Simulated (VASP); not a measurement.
# AlPd (Fm-3m) in VASP: a series of runs

The runs below take AlPd through single point, relaxation of cell and atoms, with PBE.

Everything below comes from runs of VASP 6.6.1. Logs are shortened: lines on timing, memory, paths and dates and some standing lists are left out, and cuts for length are marked.

## 1. The cell of the first run

It takes space group Fm-3m (No. 225, cubic). The conventional cell has a = 5.005 Å, b = 5.005 Å, c = 5.005 Å, α = 90.00°, β = 90.00°, γ = 90.00°. Al (site symmetry m-3m) has 6 Pd at 2.50 Å within 3.3 Å. Pd (site symmetry m-3m) has 6 Al at 2.50 Å within 3.3 Å.

## 2. Single point, PBE

INCAR

```
SYSTEM = AlPd
PREC = Accurate
ENCUT = 500
EDIFF = 1E-6
ISMEAR = 0
SIGMA = 0.1
LREAL = .False.
LASPH = .True.
NELM = 120
ALGO = Normal
ISIF = 2
LWAVE = .False.
LCHARG = .False.
GGA = PE
NBANDS = 14
GGA_COMPAT = .False.
```

KPOINTS

```
regular mesh
0
Gamma
  6 6 6
  0 0 0
```

POSCAR

```
AlPd
1.0
    0.0000000000      2.5026495300      2.5026495300
    2.5026495300      0.0000000000      2.5026495300
    2.5026495300      2.5026495300      0.0000000000
Al Pd
1 1
Direct
    0.5000000000      0.5000000000      0.5000000000
    0.0000000000      0.0000000000      0.0000000000
```

Potentials or basis: VASP PAW PBE potentials, release 64 (Al, Pd).

Launch:

```console
$ cat potpaw_PBE.64/Al/POTCAR potpaw_PBE.64/Pd/POTCAR > POTCAR
$ mpirun -np 1 vasp_std > vasp.out
```

OUTCAR:

```text
SYSTEM = AlPd
   PREC = Accurate
   ENCUT = 500
   EDIFF = 1E-6
   ISMEAR = 0
   LREAL = .False.
   LASPH = .True.
   NELM = 120
   ISIF = 2
   GGA = PE

 ion  position               nearest neighbor table
   1  0.500  0.500  0.500-   2 2.50   2 2.50   2 2.50   2 2.50   2 2.50   2 2.50
   2  0.000  0.000  0.000-   1 2.50   1 2.50   1 2.50   1 2.50   1 2.50   1 2.50

  LATTYP: Found a face centered cubic cell.
 ALAT       =     5.0052990600

  Lattice vectors:

 A1 = (   0.0000000000,   2.5026495300,   2.5026495300)
 A2 = (   2.5026495300,   0.0000000000,   2.5026495300)
 A3 = (   2.5026495300,   2.5026495300,   0.0000000000)

Analysis of symmetry for initial positions (statically):
=====================================================================
 Subroutine PRICEL returns:
 Original cell was already a primitive cell.

 Routine SETGRP: Setting up the symmetry group for a
 face centered cubic supercell.

 Subroutine GETGRP returns: Found 48 space group operations
 (whereof 48 operations were pure point group operations)
 out of a pool of 48 trial point group operations.

The static configuration has the point symmetry O_h .

Analysis of symmetry for dynamics (positions and initial velocities):
=====================================================================
 Subroutine PRICEL returns:
 Original cell was already a primitive cell.

 Routine SETGRP: Setting up the symmetry group for a
 face centered cubic supercell.

 Subroutine GETGRP returns: Found 48 space group operations
 (whereof 48 operations were pure point group operations)
 out of a pool of 48 trial point group operations.

The dynamic configuration has the point symmetry O_h .

 Subroutine INISYM returns: Found 48 space group operations
 (whereof 48 operations are pure point group operations),
 and found     1 'primitive' translations

----------------------------------------------------------------------------------------

                                     Primitive cell

  volume of cell :      31.3495

  direct lattice vectors                    reciprocal lattice vectors
     0.000000000  2.502649530  2.502649530    -0.199788262  0.199788262  0.199788262
     2.502649530  0.000000000  2.502649530     0.199788262 -0.199788262  0.199788262
     2.502649530  2.502649530  0.000000000     0.199788262  0.199788262 -0.199788262

  length of vectors
     3.539280907  3.539280907  3.539280907     0.346043421  0.346043421  0.346043421

  position of ions in fractional coordinates (direct lattice)
     0.500000000  0.500000000  0.500000000
     0.000000000  0.000000000  0.000000000

  ion indices of the primitive-cell ions
[... 79 lines left out ...]
   EMIN   =  10.00;   EMAX   =-10.00  energy-range for DOS
   EFERMI =   0.00;   METHOD = LEGACY
   ISMEAR =     0;   SIGMA  =   0.10  broadening in eV -4-tet -1-fermi 0-gaus
   EFERMI_NEDOS =   21; number of points for ismear=-14 and -15
   IALGO  =     38    algorithm
   IMIX   =      4    mixing-type and parameters
     AMIX     =   0.40;   BMIX     =  1.00
     AMIX_MAG =   1.60;   BMIX_MAG =  1.00
  volume/ion in A,a.u.               =      15.67       105.78
  Fermi-wavevector in a.u.,A,eV,Ry     =   1.220804  2.306985 20.277609  1.490362
  Thomas-Fermi vector in A             =   2.356008
   LORBIT       =      0    0 simple, 1 ext, 2 COOP (PROOUT), +10 PAW based schemes
   GGA     = PE    functional components
   LHFCALC =     F    Hartree Fock is set to
   AEXX    =    0.0000 exact exchange contribution
   IVDW    =     0    specifies the selected vdW correction
   LEPSILON=     F    determine dielectric tensor
   LRPA    =     F    only Hartree local field effects (RPA)
 non-spin polarized calculation
 Gauss-broadening in eV      SIGMA  =   0.10
  energy-cutoff  :      500.00
  volume of cell :       31.35
 maximum number of plane-waves:       821
 NGX is ok and might be reduce to    28
   NGX = 13   NGY = 13   NGZ = 13

 number of electron      12.9999998 magnetization

 Free energy of the ion-electron system (eV)
  ---------------------------------------------------
  ext. energy  EPLUGINS =         0.00000000
  ---------------------------------------------------
  free energy    TOTEN  =        -9.71964270 eV

  energy without entropy =       -9.71438662  energy(sigma->0) =       -9.71701466

 E-fermi :   9.1547     XC(G=0): -11.4948

 val. band max:        9.0597532982   @ k =   0.5000   0.5000   0.0000
 cond. band min:       9.2086798061   @ k =   0.5000   0.3333   0.0000
 fundamental gap:      0.1489265079
 Fermi energy:         9.1547139270

 k-point     1 :       0.0000    0.0000    0.0000
  band No.  band energies     occupation
      1      -0.5627      2.00000
      2       5.2121      2.00000
      3       5.2121      2.00000
      4       5.2121      2.00000
      5       5.2766      2.00000
      6       5.2766      2.00000
      7      14.9573      0.00000
      8      14.9573      0.00000
      9      14.9573      0.00000
     10      19.1023      0.00000
     11      20.5787      0.00000
     12      20.5787      0.00000
     13      20.5787      0.00000
     14      23.7426      0.00000
[... 241 lines left out ...]
      1       2.7226      2.00000
      2       4.4210      2.00000
      3       4.9968      2.00000
      4       5.2127      2.00000
      5       6.5272      2.00000
      6       7.9254      2.00000
      7       8.7630      2.00000
      8       9.7311      0.00000
      9      10.1437      0.00000
     10      18.1182      0.00000
     11      18.2464      0.00000
     12      21.7431      0.00000
     13      23.5256      0.00000
     14      26.2475      0.00000

------------------------ aborting loop because EDIFF is reached ----------------------------------------

  FORCE on cell =-STRESS in cart. coord.  units (eV):
  Direction    XX          YY          ZZ          XY          YZ          ZX
  --------------------------------------------------------------------------------------
  -------------------------------------------------------------------------------------
  Total        1.9465605      1.9465605      1.9465605     -0.0000000      0.0000000     -0.0000000
  in kB       99.4828880     99.4828880     99.4828880     -0.0000000      0.0000000     -0.0000000
  external PRESSURE =      99.4828880 kB  Pullay stress =       0.0000000 kB

 VOLUME and BASIS-vectors are now :
 -----------------------------------------------------------------------------
  energy-cutoff  :      500.00
  volume of cell :       31.35
      direct lattice vectors                 reciprocal lattice vectors
     0.000000000  2.502649530  2.502649530    -0.199788262  0.199788262  0.199788262
     2.502649530  0.000000000  2.502649530     0.199788262 -0.199788262  0.199788262
     2.502649530  2.502649530  0.000000000     0.199788262  0.199788262 -0.199788262

 POSITION                                       TOTAL-FORCE (eV/Angst)
 -----------------------------------------------------------------------------------
      2.50265      2.50265      2.50265         0.000000      0.000000      0.000000
      0.00000      0.00000      0.00000        -0.000000     -0.000000     -0.000000
 -----------------------------------------------------------------------------------
    total drift:                               -0.000000     -0.000000      0.000000

  FREE ENERGIE OF THE ION-ELECTRON SYSTEM (eV)
  ---------------------------------------------------
  free  energy   TOTEN  =        -9.7196427007 eV

  energy  without entropy=       -9.7143866229  energy(sigma->0) =       -9.71701466
```

stdout:

```text
POSCAR found type information on POSCAR AlPd
 POSCAR found :  2 types and       2 ions
 scaLAPACK will be used
 LDA part: xc-table for (Slater+PW92), standard interpolation
 POSCAR, INCAR and KPOINTS ok, starting setup
 FFT: planning ... GRIDC
 FFT: planning ... GRID_SOFT
 FFT: planning ... GRID
 WAVECAR not read
 entering main loop
```

Wall time 15 s (1 thread of Intel Xeon 8259CL, shared host); peak memory 0.15 GiB.

Results:

```yaml
Free_energy: -9.7196 eV
Pressure: 9.9 GPa
```

Levels at points of the mesh, in eV from the Fermi level:
| k point | band 4 | band 5 | band 6 | band 7 | band 8 | band 9 |
| --- | --- | --- | --- | --- | --- | --- |
| (0.00, 0.00, 0.00) | -3.94 | -3.88 | -3.88 | 5.80 | 5.80 | 5.80 |
| (0.50, 0.00, 0.00) | -4.56 | -2.91 | -2.91 | -1.26 | 6.83 | 6.83 |
| (0.50, 0.50, 0.00) | -3.29 | -2.63 | -2.63 | -0.09 | 1.50 | 1.50 |

Caveat: the k points lie up to 0.36 Å⁻¹ apart.

## 3. Single point, PBE

This run uses another cell than the first one, of 16.87 Å³/atom, 1.077 times its volume.

INCAR

```
ALGO     = Normal         # electronic algorithm
EDIFF    = 1E-6           # SCF threshold, eV
ENCUT    = 500            # plane-wave cutoff, eV
GGA      = PE             # functional
GGA_COMPAT= F            
ISIF     = 2              # what is computed and relaxed
ISMEAR   = 0              # smearing method
LASPH    = T              # aspherical terms in the spheres
LCHARG   = F              # write CHGCAR
LREAL    = F              # projectors in reciprocal space
LWAVE    = F              # write WAVECAR
NBANDS   = 14             # bands
NELM     = 120            # most SCF steps
PREC     = Accurate       # precision mode
SIGMA    = 0.1            # smearing width, eV
```

KPOINTS

```
k-points
0
Gamma
  6 6 6
```

POSCAR

```
AlPd
1.0
    0.0000000000      2.5649482572      2.5649482572
    2.5649482572      0.0000000000      2.5649482572
    2.5649482572      2.5649482572      0.0000000000
Al Pd
1 1
Direct
    0.5000000000      0.5000000000      0.5000000000
    0.0000000000      0.0000000000      0.0000000000
```

Potentials or basis: VASP PAW PBE potentials, release 64 (Al, Pd).

Launch:

```console
$ cat potpaw_PBE.64/Al/POTCAR potpaw_PBE.64/Pd/POTCAR > POTCAR
$ mpirun -np 1 vasp_std > vasp.out
```

It took 13 s on 1 thread of Intel Xeon 8259CL, shared host; peak memory 0.15 GiB.

It converged, with:

* Free energy: -9.7903 eV
* Pressure: 0.2 GPa

Levels at points of the mesh, in eV from the Fermi level:
```tsv
k point	band 4	band 5	band 6	band 7	band 8	band 9
(0.00, 0.00, 0.00)	-3.60	-3.57	-3.57	5.48	5.48	5.48
(0.50, 0.00, 0.00)	-4.20	-2.70	-2.70	-1.23	6.68	6.68
(0.50, 0.50, 0.00)	-2.99	-2.45	-2.45	-0.16	1.48	1.48
```

(Part 1 of 2 ends here.)
